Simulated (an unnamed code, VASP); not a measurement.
**One calculation of BiP, two programs**

The input INCAR:

```
PREC = Accurate ; ENCUT = 600
EDIFF = 1E-6 ; ISMEAR = -1
SIGMA = 0.05 ; LREAL = F
LASPH = T ; NELM = 60
ALGO = Normal ; ISIF = 3
LWAVE = F ; LCHARG = F
GGA = PE ; IBRION = 2
NSW = 100 ; EDIFFG = -0.005
```

Contents of KPOINTS:

```
regular mesh
0
Gamma
  9 9 9
```

File POSCAR:

```
BiP
1.0
    0.0000000000      3.0618386693      3.0618386693
    3.0618386693      0.0000000000      3.0618386693
    3.0618386693      3.0618386693      0.0000000000
Bi P
1 1
Direct
    0.0000000000      0.0000000000      0.0000000000
    0.2500000000      0.2500000000      0.2500000000
```

Input for the unnamed code:

```yaml
crystal:
  lattice:
    - [0.0, 3.0618386693, 3.0618386693]
    - [3.0618386693, 0.0, 3.0618386693]
    - [3.0618386693, 3.0618386693, 0.0]
  atoms:
    - { symbol: Bi, position: [0.0, 0.0, 0.0] }
    - { symbol: P, position: [0.25, 0.25, 0.25] }
kpoints:
  mp_grid: { grid: [9, 9, 9] }
scf:
  occupations: { method: fermi_dirac, width: 0.05 }
hamiltonian:
  xc: pbe
  pseudopotentials: { kind: paw }
output:
  forces: true
  stress: true
relax:
  f_tol: 0.005
  max_steps: 80
  cell: {}
```

Alike in both runs: task relaxation of cell and atoms; functional PBE; k mesh 9 × 9 × 9; occupations fermi-dirac, width 0.05 eV; no spin polarisation.

|  | VASP | unnamed code |
| --- | --- | --- |
| version | VASP 6.6.1 | unnamed code |
| potentials or method | VASP PAW PBE potentials, release 64 (Bi_d, P) | PAW with the unnamed code's default frozen-core files, scalar-relativistic |
| plane-wave cutoff (eV) | 600 | 420 |
| valence electrons in the cell | 20 | 20 |

```tsv
	VASP	unnamed code	unnamed code less VASP
relaxed volume (Å³/atom)	34.38	34.39	+0.009
relaxed cell length with the largest relative difference (Å)	4.599	4.599	+0.0004
energy change over the relaxation (meV/atom)	-169	-171	-1.4
```

Caveats: the volume moved by over 15 % (VASP).
